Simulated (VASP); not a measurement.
Input:

```yaml
crystal:
  lattice:
    - [0.00000, 2.72052, 2.72052]
    - [2.72052, 0.00000, 2.72052]
    - [2.72052, 2.72052, 0.00000]
  atoms:
    - { symbol: Zn, position: [0.00000, 0.00000, 0.00000] }
    - { symbol: S, position: [0.25000, 0.25000, 0.25000] }
```

The numbers are results of PBE GGA, VASP's PBE PAW potentials (set 64) (plane waves; VASP 6.6.1), not measurements. Numerical set-up: 480 eV cut-off, 8×8×8 Γ-centred mesh, Gaussian smearing of 0.050 eV, potentials Zn S.

Each row applies one change to this cell, which was relaxed at other settings and keeps the small stress of the first row; at a fixed cut-off the stress holds a Pulay part, so it need not integrate to ΔE exactly. Stress is in GPa, positive when the cell is compressed; gaps are those on the k-mesh, and 0.00 means metallic.

```tsv
change	ΔE (meV/atom)	σxx	σyy	σzz	largest shear component, with its sign (GPa)	gap (eV)
none	0.0	0.22	0.22	0.22	0.00	2.02
shear strain γ_xy = +1.5 % with the ions relaxed	0.6	0.22	0.22	0.22	-0.69	1.98
isotropic strain of +1.5 %	___	___	___	___	___	___
isotropic strain of +3.0 %	___	___	___	___	___	___
shear strain γ_yz = -1.0 % with the ions relaxed	0.3	0.21	0.22	0.22	0.46	2.00
```

**Question.** Some entries are withheld; supply them.

**Answer.** 
- isotropic strain of +3.0 %, ΔE (meV/atom): 29.2
- isotropic strain of +3.0 %, σxx: -4.92
- isotropic strain of +3.0 %, σyy: -4.92
- isotropic strain of +3.0 %, σzz: -4.92
- isotropic strain of +3.0 %, largest shear component, with its sign (GPa): 0.00
- isotropic strain of +3.0 %, gap (eV): 1.65
- isotropic strain of +1.5 %, ΔE (meV/atom): 6.9
- isotropic strain of +1.5 %, σxx: -2.63
- isotropic strain of +1.5 %, σyy: -2.63
- isotropic strain of +1.5 %, σzz: -2.63
- isotropic strain of +1.5 %, largest shear component, with its sign (GPa): 0.00
- isotropic strain of +1.5 %, gap (eV): 1.83

Failed runs are left out, and for metals the shear rows, which the mesh's noise covers.

The compound is ZnS in the zinc blende structure.
